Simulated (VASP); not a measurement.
Computed with AM05 GGA, VASP's PBE PAW potentials (set 64) (plane waves; VASP).

The input files of a VASP run:

**INCAR**
```
SYSTEM  =  HgS
PREC  =  Accurate; ENCUT  =  520; LREAL  =  .FALSE.
LASPH  =  .TRUE.
EDIFF  =  1E-7; NELM  =  100; ALGO  =  Normal
LMAXMIX  =  6
ISMEAR  =  1; SIGMA  =  0.1
GGA  =  AM
ISIF  =  2
LWAVE  =  .FALSE.; LCHARG  =  .FALSE.
```

**KPOINTS**
```
Regular mesh
0
gamma
11 11 11
0 0 0
```

File POSCAR:
```
HgS
1
    0.0000000000     3.0111056127     3.0111056127
    3.0111056127     0.0000000000     3.0111056127
    3.0111056127     3.0111056127     0.0000000000
Hg S
1 1
Direct
  0.0000000000   0.0000000000   0.0000000000
  0.2500000000   0.2500000000   0.2500000000
```

POTCAR, in this order: Hg S (PBE.64 set). Program: vasp_std.

What VASP printed:

File OUTCAR:
```
 ion  position               nearest neighbor table
   1  0.000  0.000  0.000-   2 2.61   2 2.61   2 2.61   2 2.61
   2  0.250  0.250  0.250-   1 2.61   1 2.61   1 2.61   1 2.61
  LATTYP: Found a face centered cubic cell.
 ALAT       =     6.0222112254
 Subroutine PRICEL returns:
 Original cell was already a primitive cell.
 Subroutine GETGRP returns: Found 24 space group operations
The static configuration has the point symmetry T_d .
The dynamic configuration has the point symmetry T_d .
 Subroutine INISYM returns: Found 24 space group operations
 Subroutine IBZKPT returns following result:
 Found     56 irreducible k-points:

 Following reciprocal coordinates:
            Coordinates               Weight
  0.000000  0.000000  0.000000      1.000000
  0.090909  0.000000  0.000000      8.000000
  0.181818  0.000000  0.000000      8.000000
  0.272727  0.000000  0.000000      8.000000
  0.363636  0.000000  0.000000      8.000000
  0.454545  0.000000  0.000000      8.000000
  0.090909  0.090909  0.000000      6.000000
  0.181818  0.090909  0.000000     24.000000
  0.272727  0.090909  0.000000     24.000000
  0.363636  0.090909  0.000000     24.000000
  0.454545  0.090909  0.000000     24.000000
 -0.454545  0.090909  0.000000     24.000000
 -0.363636  0.090909  0.000000     24.000000
 -0.272727  0.090909  0.000000     24.000000
 -0.181818  0.090909  0.000000     24.000000
 -0.090909  0.090909  0.000000     12.000000
  0.181818  0.181818  0.000000      6.000000
  0.272727  0.181818  0.000000     24.000000
  0.363636  0.181818  0.000000     24.000000
  0.454545  0.181818  0.000000     24.000000
 -0.454545  0.181818  0.000000     24.000000
 -0.363636  0.181818  0.000000     24.000000
 -0.272727  0.181818  0.000000     24.000000
 -0.181818  0.181818  0.000000     12.000000
  0.272727  0.272727  0.000000      6.000000
  0.363636  0.272727  0.000000     24.000000
  0.454545  0.272727  0.000000     24.000000
 -0.454545  0.272727  0.000000     24.000000
 -0.363636  0.272727  0.000000     24.000000
 -0.272727  0.272727  0.000000     12.000000
  0.363636  0.363636  0.000000      6.000000
  0.454545  0.363636  0.000000     24.000000
 -0.454545  0.363636  0.000000     24.000000
 -0.363636  0.363636  0.000000     12.000000
  0.454545  0.454545  0.000000      6.000000
 -0.454545  0.454545  0.000000     12.000000
  0.272727  0.181818  0.090909     24.000000
  0.363636  0.181818  0.090909     48.000000
  0.454545  0.181818  0.090909     48.000000
 -0.454545  0.181818  0.090909     48.000000
   k-points           NKPTS =     56   k-points in BZ     NKDIM =     56   number of bands    NBANDS=     13
   number of dos      NEDOS =    301   number of ions     NIONS =      2
   total plane-waves  NPLWV =  32768
   dimension x,y,z NGX =    32 NGY =   32 NGZ =   32
   dimension x,y,z NGXF=    64 NGYF=   64 NGZF=   64
   ions per type =               1   1
   PREC   = accura    normal or accurate (medium, high low for compatibility)
   ISTART =      0    job   : 0-new  1-cont  2-samecut
   ICHARG =      2    charge: 1-file 2-atom 10-const
   ISPIN  =      1    spin polarized calculation?
   LNONCOLLINEAR =      F non collinear calculations
   LSORBIT =      F    spin-orbit coupling
   INIWAV =      1    electr: 0-lowe 1-rand  2-diag
   ENCUT  =  520.0 eV  38.22 Ry    6.18 a.u.   7.92  7.92  7.92*2*pi/ulx,y,z
   NELM   =    100;   NELMIN=  2; NELMDL= -5     # of ELM steps
   EDIFF  = 0.1E-06   stopping-criterion for ELM
   LREAL  =      F    real-space projection
   NLSPLINE    = F    spline interpolate recip. space projectors
   LMAXMIX     =    6 max onsite mixed and CHGCAR
...
```

OSZICAR:
```
       N       E                     dE             d eps       ncg     rms          rms(c)
DAV:   1     0.114960843182E+03    0.11496E+03   -0.88100E+03  1472   0.124E+03
DAV:   2     0.106058916794E+00   -0.11485E+03   -0.10884E+03  1656   0.285E+02
DAV:   3    -0.510617509918E+01   -0.52122E+01   -0.51894E+01  1726   0.619E+01
DAV:   4    -0.514841922631E+01   -0.42244E-01   -0.42235E-01  1641   0.587E+00
DAV:   5    -0.514907054902E+01   -0.65132E-03   -0.65132E-03  1741   0.714E-01    0.901E+00
DAV:   6    -0.476396357829E+01    0.38511E+00   -0.81906E-01  2164   0.139E+01    0.696E+00
DAV:   7    -0.475584170084E+01    0.81219E-02   -0.14632E-01  1526   0.319E+00    0.318E+00
DAV:   8    -0.475330949395E+01    0.25322E-02   -0.16596E-02  1636   0.184E+00    0.220E-01
DAV:   9    -0.475305923893E+01    0.25026E-03   -0.25835E-03  1716   0.831E-01    0.675E-02
DAV:  10    -0.475309356172E+01   -0.34323E-04   -0.24247E-04  1531   0.183E-01    0.672E-02
DAV:  11    -0.475310011463E+01   -0.65529E-05   -0.15406E-05  1771   0.320E-02    0.648E-02
DAV:  12    -0.475311848157E+01   -0.18367E-04   -0.17869E-05  1481   0.332E-02    0.272E-02
DAV:  13    -0.475312484436E+01   -0.63628E-05   -0.29025E-05  1491   0.588E-02    0.294E-02
DAV:  14    -0.475312508206E+01   -0.23771E-06   -0.25717E-06  1626   0.142E-02    0.170E-02
DAV:  15    -0.475312516111E+01   -0.79047E-07   -0.14156E-06  1476   0.103E-02    0.190E-02
DAV:  16    -0.475312507488E+01    0.86231E-07   -0.19211E-07  1532   0.278E-03
   1 F= -.47531251E+01 E0= -.47531708E+01  d E =0.137231E-03
```

**OUTCAR**
```
------------------------ aborting loop because EDIFF is reached ----------------------------------------
  FORCE on cell =-STRESS in cart. coord.  units (eV):
  Direction    XX          YY          ZZ          XY          YZ          ZX
  --------------------------------------------------------------------------------------
  Total       -0.9748072     -0.9748072     -0.9748072      0.0000000      0.0000000      0.0000000
  in kB      -28.6036422    -28.6036422    -28.6036422      0.0000000      0.0000000      0.0000000
  external PRESSURE =     -28.6036422 kB  Pullay stress =       0.0000000 kB
  volume of cell :       54.60
      direct lattice vectors                 reciprocal lattice vectors
     0.000000000  3.011105613  3.011105613    -0.166051964  0.166051964  0.166051964
     3.011105613  0.000000000  3.011105613     0.166051964 -0.166051964  0.166051964
     3.011105613  3.011105613  0.000000000     0.166051964  0.166051964 -0.166051964
  FREE ENERGIE OF THE ION-ELECTRON SYSTEM (eV)
  ---------------------------------------------------
  free  energy   TOTEN  =        -4.7531250749 eV

  energy  without entropy=       -4.7532623064  energy(sigma->0) =       -4.75317082
```
(Selected blocks of OUTCAR.)

The compound is HgS in the zinc blende structure, metacinnabar; cinnabar is the stable form. This cell is one point of a volume scan, at 1.06 of the reference volume.
